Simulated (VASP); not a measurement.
VASP ran on this input.

File POSCAR:
```
CdS
1
    2.0700000000    -3.5853450000     0.0000000000
    2.0700000000     3.5853450000     0.0000000000
    0.0000000000     0.0000000000     6.7200000000
Cd S
2 2
Direct
  0.6666670000   0.3333330000   0.5000000000
  0.3333330000   0.6666670000   0.0000000000
  0.6666670000   0.3333330000   0.8770000000
  0.3333330000   0.6666670000   0.3770000000
```

KPOINTS:
```
Automatic mesh
0
Monkhorst-Pack
5 4 1
0 0 0
```

### INCAR
```
SYSTEM = CdS
PREC = Accurate
ENCUT = 400
EDIFF = 1E-6
NELM = 100
ALGO = Normal
LREAL = .FALSE.
LASPH = .TRUE.
ISMEAR = 0
SIGMA = 0.05
GGA = PE
LMAXMIX = 4
LWAVE = .FALSE.
LCHARG = .FALSE.
ISIF = 2
```

POTCAR, in this order: Cd S (PBE.64 set). Program: vasp_std.

What VASP printed:

**standard output**
```
 POSCAR found type information on POSCAR CdS
 POSCAR found :  2 types and       4 ions
 Reading from existing POTCAR
 Reading from existing POTCAR
 LDA part: xc-table for (Slater+PW92), standard interpolation

 -----------------------------------------------------------------------------
|                                                                             |
|           W    W    AA    RRRRR   N    N  II  N    N   GGGG   !!!           |
|           W    W   A  A   R    R  NN   N  II  NN   N  G    G  !!!           |
|           W    W  A    A  R    R  N N  N  II  N N  N  G       !!!           |
|           W WW W  AAAAAA  RRRRR   N  N N  II  N  N N  G  GGG   !            |
|           WW  WW  A    A  R   R   N   NN  II  N   NN  G    G                |
|           W    W  A    A  R    R  N    N  II  N    N   GGGG   !!!           |
|                                                                             |
|     Your reciprocal lattice and k-lattice belong to different lattice       |
|     classes:                                                                |
|                                                                             |
|        The reciprocal lattice is hexagonal,                                 |
|        whereas your k-lattice is simple monoclinic.                         |
|                                                                             |
|     Results are often still useful ...                                      |
|                                                                             |
 -----------------------------------------------------------------------------

 POSCAR, INCAR and KPOINTS ok, starting setup
 WAVECAR not read
 entering main loop
       N       E                     dE             d eps       ncg     rms          rms(c)
DAV:   1     0.214732048111E+03    0.21473E+03   -0.15579E+04   440   0.122E+03
DAV:   2    -0.196289957564E+01   -0.21669E+03   -0.21177E+03   488   0.330E+02
DAV:   3    -0.133980063028E+02   -0.11435E+02   -0.11400E+02   548   0.771E+01
DAV:   4    -0.135116894456E+02   -0.11368E+00   -0.11366E+00   506   0.771E+00
DAV:   5    -0.135137548308E+02   -0.20654E-02   -0.20652E-02   560   0.987E-01    0.118E+01
DAV:   6    -0.124853653036E+02    0.10284E+01   -0.25056E+00   558   0.163E+01    0.918E+00
DAV:   7    -0.124681859242E+02    0.17179E-01   -0.80301E-01   512   0.525E+00    0.394E+00
DAV:   8    -0.124628236149E+02    0.53623E-02   -0.11585E-01   506   0.360E+00    0.544E-01
DAV:   9    -0.124613893551E+02    0.14343E-02   -0.20089E-02   558   0.185E+00    0.161E-01
DAV:  10    -0.124614810985E+02   -0.91743E-04   -0.14040E-03   484   0.428E-01    0.101E-01
DAV:  11    -0.124615595166E+02   -0.78418E-04   -0.16516E-04   542   0.924E-02    0.832E-02
DAV:  12    -0.124616396792E+02   -0.80163E-04   -0.16460E-04   464   0.685E-02    0.325E-02
DAV:  13    -0.124616395613E+02    0.11788E-06   -0.25342E-05   536   0.321E-02    0.588E-03
DAV:  14    -0.124616404805E+02   -0.91921E-06   -0.22110E-06   416   0.899E-03
   1 F= -.12461640E+02 E0= -.12461640E+02  d E =-.801910E-15
```

### OUTCAR
```
------------------------ aborting loop because EDIFF is reached ----------------------------------------
  FORCE on cell =-STRESS in cart. coord.  units (eV):
  Direction    XX          YY          ZZ          XY          YZ          ZX
  --------------------------------------------------------------------------------------
  Total        2.1048978      2.1048976     -0.5924159      0.0000000      0.0000000      0.0000000
  in kB       33.8096780     33.8096748     -9.5156125      0.0000000      0.0000000      0.0000000
  external PRESSURE =      19.3679134 kB  Pullay stress =       0.0000000 kB
  volume of cell :       99.75
      direct lattice vectors                 reciprocal lattice vectors
     2.070000000 -3.585345000  0.000000000     0.241545894 -0.139456593  0.000000000
     2.070000000  3.585345000  0.000000000     0.241545894  0.139456593  0.000000000
     0.000000000  0.000000000  6.720000000     0.000000000  0.000000000  0.148809524
  FREE ENERGIE OF THE ION-ELECTRON SYSTEM (eV)
  ---------------------------------------------------
  free  energy   TOTEN  =       -12.4616404805 eV

  energy  without entropy=      -12.4616404805  energy(sigma->0) =      -12.46164048
```
(Selected blocks of OUTCAR.)

Problem. Read the log: what went wrong, and how is it fixed?

Solution. The cause: the mesh has unequal divisions along equivalent axes (5 and 4) and breaks the lattice's symmetry. It also has only one division along c, where the sound run has three, and isn't centred on Γ. The run ends without an error. With all these differences together, against the sound run, the energy per atom (σ→0) decreases by 0.055 eV/atom; the pressure drops by 0.56 GPa. To mend it, correct KPOINTS.
**KPOINTS**
```
Automatic mesh
0
Gamma
5 5 3
0 0 0
```
The mended run (PBE GGA, plane waves, VASP's PBE PAW potentials (set 64)) converges, and its OSZICAR ends with
```
   1 F= -.12241227E+02 E0= -.12241227E+02  d E =-.166875E-11
```

The compound is CdS in the wurtzite structure. The cell was not relaxed at this level.
